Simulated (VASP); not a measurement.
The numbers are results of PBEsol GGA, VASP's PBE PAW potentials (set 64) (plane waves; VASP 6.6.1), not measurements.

The input files of a VASP run:

**POSCAR**
```
Mg2Ge
6.3557350
  0.0000000000   0.4999999678   0.4999999678
  0.4999999678   0.0000000000   0.4999999678
  0.4999999678   0.4999999678   0.0000000000
Mg Ge
2 1
Cart
  0.2499999839   0.2499999839   0.2499999839
  0.7499999517   0.7499999517   0.7499999517
  0.0000000000   0.0000000000   0.0000000000
```

### KPOINTS
```
Automatic
0
gamma
  11 11 11
```

### INCAR
```
! general
SYSTEM   = Mg2Ge
PREC     = Accurate
ENCUT    = 400
LREAL    = .FALSE.
LASPH    = .TRUE.

! electronic loop
EDIFF    = 1E-8
NELM     = 100
ALGO     = Normal   ! blocked Davidson
LMAXMIX  = 4   ! l cut-off of mixed one-centre charges

! smearing
ISMEAR   = 0
SIGMA    = 0.01   ! width (eV)

! functional
GGA      = PS   ! PBEsol

! ions
IBRION   = 8
NSW      = 1   ! most ionic steps

! output
LWAVE    = .FALSE.
LCHARG   = .FALSE.

! other
LEPSILON = .TRUE.
```

POTCAR, in this order: Mg Ge_d (PBE.64 set). Program: vasp_std.

Output

File OUTCAR:
```


 HEAD OF MICROSCOPIC STATIC DIELECTRIC TENSOR (INDEPENDENT PARTICLE, excluding Hartree and local field effects)
 ------------------------------------------------------
          18.318810    -0.000000     0.000000
          -0.000000    18.318810     0.000000
          -0.000000    -0.000000    18.318810
 ------------------------------------------------------

 MACROSCOPIC STATIC DIELECTRIC TENSOR (including local field effects in DFT)
 ------------------------------------------------------
          16.934643     0.000000    -0.000000
           0.000000    16.934643    -0.000000
           0.000000     0.000000    16.934643
 ------------------------------------------------------

 PIEZOELECTRIC TENSOR (including local field effects)  for field in x, y, z        (e  Angst)
          XX          YY          ZZ          XY          YZ          ZX
  --------------------------------------------------------------------------------
  x     0.00000     0.00000     0.00000     0.00000     0.00000     0.00000
  y     0.00000     0.00000     0.00000     0.00000     0.00000     0.00000
  z     0.00000     0.00000     0.00000     0.00000     0.00000     0.00000

 PIEZOELECTRIC TENSOR (including local field effects)  for field in x, y, z        (C/m^2)
          XX          YY          ZZ          XY          YZ          ZX
  --------------------------------------------------------------------------------
  x     0.00000     0.00000     0.00000     0.00000     0.00000     0.00000
  y     0.00000     0.00000     0.00000     0.00000     0.00000     0.00000
  z     0.00000     0.00000     0.00000     0.00000     0.00000     0.00000

 BORN EFFECTIVE CHARGES (including local field effects) (in |e|, cummulative output)
 ---------------------------------------------------------------------------------
 ion    1
    1     1.79866    -0.00000     0.00000
    2     0.00000     1.79866    -0.00000
    3     0.00000     0.00000     1.79866
 ion    2
    1     1.79866    -0.00000     0.00000
    2     0.00000     1.79866    -0.00000
    3     0.00000     0.00000     1.79866
 ion    3
    1    -3.59732     0.00000    -0.00000
    2    -0.00000    -3.59732    -0.00000
    3    -0.00000    -0.00000    -3.59732

   1 f  =    7.702112 THz    48.393794 2PiTHz  256.914786 cm-1    31.853359 meV

   2 f  =    7.702112 THz    48.393794 2PiTHz  256.914786 cm-1    31.853359 meV

   3 f  =    7.702112 THz    48.393794 2PiTHz  256.914786 cm-1    31.853359 meV

   4 f  =    6.537306 THz    41.075106 2PiTHz  218.061060 cm-1    27.036114 meV

   5 f  =    6.537306 THz    41.075106 2PiTHz  218.061060 cm-1    27.036114 meV

   6 f  =    6.537306 THz    41.075106 2PiTHz  218.061060 cm-1    27.036114 meV

   7 f/i=    0.022850 THz     0.143570 2PiTHz    0.762191 cm-1     0.094500 meV

   8 f/i=    0.022850 THz     0.143570 2PiTHz    0.762191 cm-1     0.094500 meV

   9 f/i=    0.022850 THz     0.143570 2PiTHz    0.762191 cm-1     0.094500 meV

 MACROSCOPIC STATIC DIELECTRIC TENSOR IONIC CONTRIBUTION
 ------------------------------------------------------
           7.138325     0.000000    -0.000000
           0.000000     7.138325     0.000000
          -0.000000     0.000000     7.138325
 ------------------------------------------------------

 ELASTIC MODULI CONTR FROM IONIC RELAXATION (kBar)
 Direction    XX          YY          ZZ          XY          YZ          ZX
 --------------------------------------------------------------------------------
 XX          -0.0000     -0.0000     -0.0000      0.0000     -0.0000     -0.0000
 YY          -0.0000     -0.0000     -0.0000      0.0000      0.0000     -0.0000
 ZZ          -0.0000     -0.0000     -0.0000      0.0000      0.0000     -0.0000
 XY           0.0000      0.0000      0.0000    -16.0902      0.0000      0.0000
 YZ          -0.0000      0.0000      0.0000      0.0000    -16.0902      0.0000
 ZX          -0.0000     -0.0000     -0.0000      0.0000      0.0000    -16.0902
 --------------------------------------------------------------------------------

 PIEZOELECTRIC TENSOR IONIC CONTR  for field in x, y, z        (C/m^2)
          XX          YY          ZZ          XY          YZ          ZX
  --------------------------------------------------------------------------------
  x    -0.00000     0.00000    -0.00000     0.00000    -0.00000    -0.00000
  y    -0.00000    -0.00000     0.00000     0.00000    -0.00000    -0.00000
  z     0.00000    -0.00000     0.00000     0.00000     0.00000     0.00000
```
(Selected blocks of OUTCAR.)

OUTCAR:
```
 val. band max:        3.5170119090   @ k =   0.0000   0.0000   0.0000

 cond. band min:       3.6517078721   @ k =   0.4545   0.4545   0.0000


 Fermi energy:         3.6020187589

 k-point     1 :       0.0000    0.0000    0.0000
  band No.  band energies     occupation
      1     -20.1105      2.00000
      2     -20.1105      2.00000
      3     -20.1105      2.00000
      4     -20.0914      2.00000
      5     -20.0914      2.00000
      6      -6.2937      2.00000
      7       3.5170      2.00000
      8       3.5170      2.00000
      9       3.5170      2.00000
     10       4.5770      0.00000
     11       6.3705      0.00000
     12       6.3705      0.00000
     13       6.3705      0.00000

 k-point     2 :       0.0909    0.0000    0.0000
  band No.  band energies     occupation
      1     -20.1104      2.00000
      2     -20.1103      2.00000
      3     -20.1103      2.00000
      4     -20.0913      2.00000
      5     -20.0913      2.00000
      6      -6.2238      2.00000
      7       2.6323      2.00000
      8       3.4277      2.00000
      9       3.4277      2.00000
     10       5.1021      0.00000
     11       6.5333      0.00000
     12       6.5333      0.00000
     13       6.5794      0.00000

 k-point     3 :       0.1818    0.0000    0.0000
  band No.  band energies     occupation
      1     -20.1102      2.00000
      2     -20.1100      2.00000
      3     -20.1100      2.00000
      4     -20.0912      2.00000
      5     -20.0912      2.00000
      6      -6.0209      2.00000
      7       1.3794      2.00000
      8       3.2283      2.00000
      9       3.2283      2.00000
     10       5.1383      0.00000
     11       6.8102      0.00000
     12       6.8102      0.00000
     13       7.5033      0.00000

 k-point     4 :       0.2727    0.0000    0.0000
  band No.  band energies     occupation
      1     -20.1102      2.00000
      2     -20.1096      2.00000
      3     -20.1096      2.00000
...
```

The dielectric response may not be converged in the k-mesh; for small gaps it tends to come out too large.

The compound is Mg2Ge in the antifluorite structure. It was relaxed first.
